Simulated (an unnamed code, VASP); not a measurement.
**Cross-check of TeWS (2H-WSTe, 1 layer) between VASP and the unnamed code**

One calculation is typed for both programs; each brings its own data sets. How far apart do they land? Of the first pair: The structure shown is the start of the unnamed-code relaxation below; VASP solves that cell, so the two are compared at the walk's first step.

Method: plane waves, with VASP 6.6.1 beside it; PBE, in the unnamed code.

**1. The structure**

The cell holds 3 atoms: 1 Te, 1 W and 1 S. Its edges and angles: a = 3.365 Å, b = 3.365 Å, c = 25.714 Å, α = 90.0°, β = 90.0°, γ = 120.0°. Vacuum lies along c.

**2. The unnamed code: relaxation, PBE**

The unnamed code runs on its default PAW (the set named soft_2) files.

The two programs are compared at the cell with which this relaxation starts, whose forces are those of its first step.

Contents of input.yaml:

```yaml
crystal:
  lattice:
    - [3.365, 0.0, 0.0]
    - [-1.6825, 2.9141754837, 0.0]
    - [0.0, 0.0, 25.7136501912]
  atoms:
    - { symbol: Te, position: [0.3333333333, 0.6666666667, 0.4277883505] }
    - { symbol: W, position: [0.0, 0.0, 0.5093064826] }
    - { symbol: S, position: [0.3333333333, 0.6666666667, 0.5722116495] }
kpoints:
  mp_grid: { grid: [12, 12, 1] }
hamiltonian:
  xc: pbe
scf:
  occupations: { method: fermi_dirac, width: 0.05 }
  convergence: { dr2_threshold: 1.0e-08 }
efield:
  axis: 3
  dipole_correction: true
  ramp_position: 0.97
  ramp_width: 0.04
relax:
  f_tol: 0.01
  cell: { fix: [c, alpha, beta] }
output:
  write_potential: true
  write_density: true
  volumetric_format: npy
```

Launch:

```bash
$ dft run input.yaml --threads 4 --pin off --max-ram 16384MiB --backend cpu --events-out ev --progress --plain --runs-dir out
```

Numbers of over 12 decimals in the logs are rounded to 6 here.

What it wrote:

```text
Warning: relax.cell: scf.convergence.dr2_threshold = 1e-8 eV is looser than the 3e-10 eV advised for a relaxation that steers and ends on the stress (1e-10 eV for each atom of the cell: 3). What an SCF threshold leaves in a stress goes as its square root, and in the free energy as the threshold itself, and one threshold admits the most on a small cell: [figures from the program's tests cut] Set scf.convergence.dr2_threshold to 3e-10 eV or tighter. The threshold is an SCF's pass mark: one that does not reach it within its budget of iterations ends unconverged, or closes short of it on a stop that the run arms, and scf.convergence.dr2_threshold's page says what that costs each kind of run
Engine: dft, aarch64-unknown-linux-gnu
Pseudopotentials: kind: paw
Pseudopotential: Te, paw, valence charge 16, recommended cutoff 420 eV (normal), Te.paw
Pseudopotential: W, paw, valence charge 14, recommended cutoff 420 eV (normal), W.paw
Pseudopotential: S, paw, valence charge 6, recommended cutoff 420 eV (normal), S.paw
Functional definition: PBE
  parameter kappa = 0.804
  parameter beta = 0.066725
  exchange = pbe_x(kappa = kappa, mu = beta*pi^2/3)
  correlation = pbe_c(beta = beta)
Crystal: 3 atoms, lattice volume = 252.153 Å³
Basis set: ecut = 420 eV, 4993 PW (Γ), exchange–correlation on 48×48×360 points (8 copies of the dense FFT grid, shifted against one another)
Bands: 22, of which v1, the nominal top of the filled ones, is band 18 counted from 1 (17 counted from 0)
Symmetry: 6 space group operations
Space group: P3m1 (ITA 156), of the structure as read, at distance tolerance 6.3e-5 Å
k-points: 19 of 144 (time reversal used)
Non-local potential: Te, projectors of the file, l = 0: 2, l = 1: 2, l = 2: 2, l = 3: 2
Non-local potential: W, projectors of the file, l = 0: 3, l = 1: 2, l = 2: 2, l = 3: 1
Non-local potential: S, projectors of the file, l = 0: 2, l = 1: 2, l = 2: 2
PAW form: soft (Blöchl's): semilocal exchange-correlation on the pseudo side does not see the compensation charge
PAW one-centre angular grid: Te, 590 points (default); XC on 64 Gauss nodes
PAW one-centre angular grid: W, 590 points (default); XC on 64 Gauss nodes
PAW one-centre angular grid: S, 110 points (default); XC on 64 Gauss nodes
Initial density: superposition of atomic densities (neutral atoms: chi_scale 0, normalization atom), corrected by the library's trained network
Initial wavefunctions: pseudopotential atomic-orbital guess
Functional: x = pbe(κ = 0.804, μ = 0.219515), c = pbe(β = 0.066725)
SCF iter   1: F=—  HF=-18267.607546 eV  |F-HF|=—  |Δ(HF+E_count)|=         —  Δρ=3.15e-3  dr2=5.69e-2  ethr=1.77e-3  p=-0.077 e·Å  D=-5.55e-2 V/Å  ΔV_dip=1.43 eV  dr2_dipole=5.14e-3  V_vac-E_F(+/−)=5.46/4.03 eV  ⟨swp⟩=9.8  Hψ=2482  notcnv=0
efield: sawtooth ramp at fractional position 0.9700 (set: `efield.ramp_position`, or a place that a band, a saddle search or an elastic batch's reference lends), width 0.0400; the density the first Hamiltonian is built on has a dipole p = -0.077 e·Å; the dipole correction subtracts the counter field D = -5.55e-2 V/Å, which shifts the + side's vacuum level by +1.43 eV against the − side's; the planar-averaged density in the ramp window peaks in size at 3.6e-6 e/Å³
preconditioner: auto → none  [insulator: Δε(μ)=1.219 eV  Ē_g=7.304 eV  σ=0.050 eV  W_gap=1.00  n_scr=16 (ndim 8)  ℏωp=9.9 eV  f_vac=0.705  D(μ)=0.00/eV (n_scr^D=0)  ε∞_Penn≈2.8]
SCF iter   2: F=—  HF=-18267.718477 eV  |F-HF|=—  |Δ(HF+E_count)|=   1.11e-1  Δρ=6.23e-3  dr2=1.36e0  ethr=1.58e-4  p=-0.018 e·Å  D=-1.26e-2 V/Å  ΔV_dip=0.32 eV  dr2_dipole=3.03e-1  V_vac-E_F(+/−)=4.79/4.47 eV  ⟨swp⟩=4.4  Hψ=1117  notcnv=0
SCF iter   3: F=—  HF=-18267.610850 eV  |F-HF|=—  |Δ(HF+E_count)|=   1.08e-1  Δρ=1.74e-3  dr2=6.02e-2  ethr=1.58e-4  p=-0.094 e·Å  D=-6.77e-2 V/Å  ΔV_dip=1.74 eV  dr2_dipole=1.30e-2  V_vac-E_F(+/−)=5.44/3.70 eV  ⟨swp⟩=5.0  Hψ=1024  notcnv=0
SCF iter   4: F=—  HF=-18267.607306 eV  |F-HF|=—  |Δ(HF+E_count)|=   3.54e-3  Δρ=7.63e-4  dr2=2.08e-3  ethr=1.58e-4  p=-0.082 e·Å  D=-5.89e-2 V/Å  ΔV_dip=1.51 eV  dr2_dipole=1.50e-4  V_vac-E_F(+/−)=5.36/3.85 eV  ⟨swp⟩=1.8  Hψ=608  notcnv=0
SCF iter   5: F=—  HF=-18267.608289 eV  |F-HF|=—  |Δ(HF+E_count)|=   9.83e-4  Δρ=6.69e-4  dr2=4.34e-3  ethr=5.78e-6  p=-0.080 e·Å  D=-5.72e-2 V/Å  ΔV_dip=1.47 eV  dr2_dipole=8.06e-5  V_vac-E_F(+/−)=5.27/3.80 eV  ⟨swp⟩=2.1  Hψ=556  notcnv=0
SCF iter   6: F=—  HF=-18267.607885 eV  |F-HF|=—  |Δ(HF+E_count)|=   4.03e-4  Δρ=1.38e-4  dr2=2.81e-5  ethr=5.78e-6  p=-0.082 e·Å  D=-5.88e-2 V/Å  ΔV_dip=1.51 eV  dr2_dipole=7.05e-7  V_vac-E_F(+/−)=5.31/3.80 eV  ⟨swp⟩=2.0  Hψ=541  notcnv=0
[...]
SCF iter   6: F=-18267.959189 eV  HF=-18267.959189 eV  |F-HF|=9.57e-10  |Δ(HF+E_count)|=   2.57e-9  Δρ=1.13e-6  dr2=2.21e-9  ethr=2.78e-11  p=-0.077 e·Å  D=-5.50e-2 V/Å  ΔV_dip=1.41 eV  dr2_dipole=1.41e-10  V_vac-E_F(+/−)=5.09/3.68 eV  ⟨swp⟩=9.0  Hψ=3144  notcnv=0
SCF 5 converged in 6 iterations: F = -18267.959189 eV  dr2 = 2.21e-9
relax step   5: F+E_penalty+E_count = -18267.95918927 eV  Δ(F+E_penalty+E_count) = -9.121e-6 eV  max|allowed force component| = 9.225e-4 eV/Å  Δτ_max = 0.0007 Å  P = -0.000 GPa  Ω = 252.404 Å³  energy of the carried Pulay correction = -1.183e-5 eV  fix = [c, alpha, beta]  reactions: c -0.003 GPa  (6 SCF iters, accepted)
Initial wavefunctions: pseudopotential atomic-orbital guess (no wavefunctions were taken with the density)
iter 1 solved again at ethr=4.46e-7 eV; its pass at ethr=3.10e-3 eV (dr2=1.60e-4 eV) is discarded
SCF iter   1: F=—  HF=-18267.959241 eV  |F-HF|=—  |Δ(HF+E_count)|=         —  Δρ=1.60e-6  dr2=3.25e-9  ethr=4.46e-7  p=-0.077 e·Å  D=-5.50e-2 V/Å  ΔV_dip=1.41 eV  dr2_dipole=1.91e-11  V_vac-E_F(+/−)=5.09/3.68 eV  ⟨swp⟩=4.2  Hψ=3965  notcnv=0
efield: sawtooth ramp at fractional position 0.9700 (set: `efield.ramp_position`, or a place that a band, a saddle search or an elastic batch's reference lends), width 0.0400; the density the first Hamiltonian is built on has a dipole p = -0.077 e·Å; the dipole correction subtracts the counter field D = -5.50e-2 V/Å, which shifts the + side's vacuum level by +1.41 eV against the − side's; the planar-averaged density in the ramp window peaks in size at 3.8e-6 e/Å³
eigensolver tolerance schedule: the retry pair's looser diagonalisation over-reported the residual by 49311.59 of it (diagonalisation noise at an unbounded share of the residual, at the tolerance the schedule requests for it); recorded, not acted on — ethr = c·dr2/N_el stays at c = 1.0e-1
preconditioner: auto → none  [insulator: Δε(μ)=1.215 eV  Ē_g=7.816 eV  σ=0.050 eV  W_gap=1.00  n_scr=16 (ndim 8)  ℏωp=9.9 eV  f_vac=0.718  D(μ)=0.00/eV (n_scr^D=0)  ε∞_Penn≈2.6]
SCF iter   2: F=—  HF=-18267.959203 eV  |F-HF|=—  |Δ(HF+E_count)|=   3.80e-5  Δρ=1.27e-6  dr2=7.43e-9  ethr=9.04e-12  p=-0.077 e·Å  D=-5.50e-2 V/Å  ΔV_dip=1.41 eV  dr2_dipole=7.01e-10  V_vac-E_F(+/−)=5.09/3.68 eV  ⟨swp⟩=17.5  Hψ=4109  notcnv=0
SCF iter   3: F=—  HF=-18267.959203 eV  |F-HF|=—  |Δ(HF+E_count)|=  2.69e-10  Δρ=9.57e-7  dr2=1.41e-8  ethr=9.04e-12  p=-0.077 e·Å  D=-5.50e-2 V/Å  ΔV_dip=1.41 eV  dr2_dipole=2.43e-9  V_vac-E_F(+/−)=5.09/3.68 eV  ⟨swp⟩=2.2  Hψ=624  notcnv=0
SCF iter   4: F=-18267.959203 eV  HF=-18267.959203 eV  |F-HF|=3.42e-10  |Δ(HF+E_count)|=   1.28e-9  Δρ=5.88e-7  dr2=6.79e-10  ethr=9.04e-12  p=-0.077 e·Å  D=-5.50e-2 V/Å  ΔV_dip=1.41 eV  dr2_dipole=3.76e-14  V_vac-E_F(+/−)=5.09/3.68 eV  ⟨swp⟩=8.0  Hψ=2703  notcnv=0
SCF 6 converged in 4 iterations: F = -18267.959203 eV  dr2 = 6.79e-10
relax step   6: F+E_penalty+E_count = -18267.95920279 eV  Δ(F+E_penalty+E_count) = -1.352e-5 eV  max|allowed force component| = 9.294e-4 eV/Å  Δτ_max = 0.0000 Å  P = +0.000 GPa  Ω = 252.404 Å³  fix = [c, alpha, beta]  reactions: c -0.002 GPa  stress off target by 1.24e-3 GPa on what of the cell is left free  SCF on the basis re-selected at this cell (its energy is not comparable with the rows above)  (4 SCF iters)
basis re-selected at this cell: Δ(F+E_penalty+E_count) = -1.352e-5 eV, ΔP = +0.001 GPa vs the last step (what re-selecting the basis moved, of the pressure what is left beyond the Pulay correction that the steps carried, after the strain that the cell walked since its last selection, with what the two solves' SCF thresholds leave and, on support functions, any second-order correction that the steps lacked; it is no m [...]
WARN: The input density's exchange-correlation potential varies sharply where the density is thin. Do not read a vacuum level from v_tot or v_xc, or from such a field of the output density. On a cell that repeats whose density bears no net charge and no dipole along the vacuum's axis use v_es (v_loc + v_h of the components); under efield.dipole_correction with no amplitude use v_es + v_field, which holds any external [...]
SCF converged after 4 iterations
Free energy (F): -18267.959203 eV
Harris-Foulkes:  -18267.959203 eV  (|F-HF|=3.42e-10)
Internal energy: -18267.959202 eV  (E = F + TS)
E sigma→0 (E₀):  -18267.959203 eV
Entropy (-TS):   -0.000000 eV (-0.000 meV/atom)
Fermi energy:    0.015854 eV
Dipole field:    D = -0.055024 V/Å  (p = -0.076751 e·Å, saw-weighted, corrected)
Work function:   Φ+ = 5.0922 eV   Φ− = 3.6773 eV
Levels:          The Fermi level and band energies are counted from a zero that moves with the ramp; work functions are not
--- Per-component energies (eV) ---
  E_band       = -860.755244
  E_kinetic    = 738.272129
  E_local      = -36001.511661  (includes V_loc(G=0)·N_el)
  E_nonlocal   = -280.581806
  E_hartree    = 17812.327055
  E_xc         = -488.390633
  E_vxc        = -430.501262  (∫ρ·V_xc dr)
  E_paw        = -13825.687027  (= ΣΔE_a)
  E_vpaw       = -510.845938  (= ΣTr[D̂ρ^β])
  E_aug_tail   = -0.000239  (compensation charges beyond the density's cutoff)
  E_efield     = 0.002112  (sawtooth field / dipole correction)
  E_vefield    = -0.237863  (∫n·V_field dr)
  E_ewald      = 13777.610869
  E_smearing   = -0.000000  (= −TS)
  E_closure    = -0.000000  (closes the sum)
  Σ components = -18267.959203   (vs F -18267.959203, Δ=0.00e0)
--- Forces (eV/Å), atoms counted from 1 ---
  atom   1  Te    -0.00000000     0.00000000     0.00092947
  atom   2  W      0.00000000    -0.00000000    -0.00016228
  atom   3  S      0.00000000     0.00000000    -0.00076711
  max |Σ_I F_I| component: 8.18e-8 eV/Å
--- Stress (GPa, compression-positive) ---
        0.001241       0.000000       0.000000
        0.000000       0.001241      -0.000000
        0.000000      -0.000000      -0.001859
  P = ⅓ Tr σ = 0.0002 GPa (0.002 kbar)
--- Band table (eV; the first three rows and the last of 19) ---
  k-point 0: bands = [... 14 lower, -3.3069, -1.5741, -1.5741, -0.5834, 2.0197, 2.0197, 2.9623, 2.9736]
  k-point 1: bands = [... 14 lower, -3.1819, -1.7733, -1.6721, -0.6318, 1.9024, 2.0914, 2.3548, 2.8694]
  k-point 2: bands = [... 14 lower, -3.2932, -2.2401, -1.8302, -0.8900, 1.3685, 1.9863, 1.9986, 2.8959]
  k-point 18: bands = [... 14 lower, -4.3001, -4.0710, -2.8115, -0.9128, 0.6314, 1.7963, 2.6399, 4.0561]
--- Relaxed structure (5 steps of the walk, 5 accepted, 1 SCFs on fresh bases) ---
  F+E_penalty+E_count = -18267.95920279 eV   max|allowed force component| = 9.294e-4 eV/Å   (the final SCF, on the basis selected at the relaxed cell)
  cell:  # Å, volume = 252.4040 Å³
    - [3.366673, 0, 0]
    - [-1.683336, 2.915624, 0]
    - [0, 0, 25.7136501912]
  atoms:
    - { symbol: Te, position: [0.333333, 0.666667, 0.434353] }
    - { symbol: W, position: [-3.482991812833071e-19, -3.700743415524895e-17, 0.508691] }
    - { symbol: S, position: [0.333333, 0.666667, 0.566263] }
```

Elapsed: 15 s, on 4 threads of Arm Neoverse V1, shared host; peak memory 0.57 GiB.

The column dr2 measures how far the density is from self-consistency, as an energy; F and HF (Harris–Foulkes) agree once it is small.

**3. VASP: single point, PBE, start cell, pair 1**

The same cell, functional, mesh and smearing now go to VASP, with its own data sets.

Lines of VASP's logs that name or quote its potential files are left out.

Contents of INCAR:

```
SYSTEM = TeWS
PREC = Accurate
ENCUT = 520
EDIFF = 1E-06
NELM = 120
ISMEAR = -1
SIGMA = 0.05
LREAL = .FALSE.
ALGO = Normal
GGA = PE
NBANDS = 15
LASPH = .TRUE.
LORBIT = 11
LWAVE = .FALSE.
LCHARG = .FALSE.
ISIF = 2
LDIPOL = .TRUE.
IDIPOL = 3
DIPOL = 0.5 0.5 0.503
LVHAR = .TRUE.
GGA_COMPAT = .FALSE.
EFERMI = MIDGAP
NELMDL = -8
```

Contents of POSCAR:

```
TeWS
1.0
    3.3650000000      0.0000000000      0.0000000000
   -1.6825000000      2.9141750000      0.0000000000
    0.0000000000      0.0000000000     25.7136500000
Te W S
1 1 1
Direct
    0.3333334477      0.6666668954      0.4277883537
    0.0000000000      0.0000000000      0.5093064967
    0.3333334477      0.6666668954      0.5722116463
```

Contents of KPOINTS:

```
Automatic mesh
0
Gamma
12 12 1
0 0 0
```

The projector-augmented-wave data sets are Te, W and S (PBE family, release 64).

Launch:

```bash
$ mpirun -np 1 vasp_std
```

What it wrote:

```text
[banner, memory and clock lines left out]
running    1 mpi-ranks, on    1 nodes
 distrk:  each k-point on    1 cores,    1 groups
 distr:  one band on    1 cores,    1 groups

 POSCAR found type information on POSCAR TeW S
 POSCAR found :  3 types and       3 ions
 LDA part: xc-table for (Slater+PW92), standard interpolation
 POSCAR, INCAR and KPOINTS ok, starting setup
 FFT: planning ... GRIDC
 FFT: planning ... GRID_SOFT
 FFT: planning ... GRID
 WAVECAR not read
 entering main loop
       N       E                     dE             d eps       ncg     rms          rms(c)
DAV:   1     0.119579210032E+03    0.11958E+03   -0.56820E+03   570   0.851E+02
DAV:   2    -0.683301493087E+01   -0.12641E+03   -0.11763E+03   957   0.153E+02
DAV:   3    -0.219992025692E+02   -0.15166E+02   -0.15003E+02   822   0.627E+01
DAV:   4    -0.223739885977E+02   -0.37479E+00   -0.37352E+00   726   0.126E+01
DAV:   5    -0.223849678017E+02   -0.10979E-01   -0.10977E-01   875   0.204E+00
DAV:   6    -0.223851963825E+02   -0.22858E-03   -0.22858E-03   787   0.267E-01
DAV:   7    -0.223852017811E+02   -0.53986E-05   -0.53985E-05   912   0.334E-02
DAV:   8    -0.223852018335E+02   -0.52417E-07   -0.52172E-07   652   0.337E-03    0.188E+01
DAV:   9    -0.212840053656E+02    0.11012E+01   -0.38900E+00   857   0.138E+01    0.825E+00
DAV:  10    -0.212037975490E+02    0.80208E-01   -0.22293E+00   797   0.104E+01    0.499E+00
DAV:  11    -0.210133685648E+02    0.19043E+00   -0.73123E-01   734   0.583E+00    0.889E-01
DAV:  12    -0.209997816266E+02    0.13587E-01   -0.11156E-01   815   0.231E+00    0.347E-01
DAV:  13    -0.209990198666E+02    0.76176E-03   -0.14894E-02   752   0.843E-01    0.445E-01
DAV:  14    -0.209990314101E+02   -0.11543E-04   -0.16099E-03   808   0.243E-01    0.393E-01
[...]
DAV:  22    -0.209979763236E+02   -0.73465E-04   -0.81194E-06   710   0.119E-02    0.151E-02
DAV:  23    -0.209980007358E+02   -0.24412E-04   -0.99931E-07   637   0.643E-03    0.662E-03
DAV:  24    -0.209980288588E+02   -0.28123E-04   -0.11144E-06   606   0.537E-03    0.674E-03
DAV:  25    -0.209980368715E+02   -0.80127E-05   -0.22151E-07   586   0.279E-03    0.623E-03
DAV:  26    -0.209980404302E+02   -0.35586E-05   -0.10221E-07   530   0.151E-03    0.336E-03
DAV:  27    -0.209980435049E+02   -0.30747E-05   -0.50478E-08   544   0.989E-04    0.136E-03
DAV:  28    -0.209980456311E+02   -0.21262E-05   -0.49951E-08   579   0.790E-04    0.752E-04
DAV:  29    -0.209980460058E+02   -0.37474E-06   -0.88620E-09   572   0.457E-04
   1 F= -.20998046E+02 E0= -.20998045E+02  d E =-.148266E-05
```

(Continued in part 2 of 2.)

[Lines on the potential files, build, host, timing and source positions are cut from VASP's logs without a mark.]

[Logs are printed without paths, hosts, clocks, repeated set-up lines and the standing remarks that a program may print on its own settings, such as how far it seeks lower states.]

[Hosts, paths, dates, database ids (printed as entryN), source tags and the programs' standing remarks are cut or masked in the printed files.]

[VASP runs that did not converge can be left out without a line of their own.]
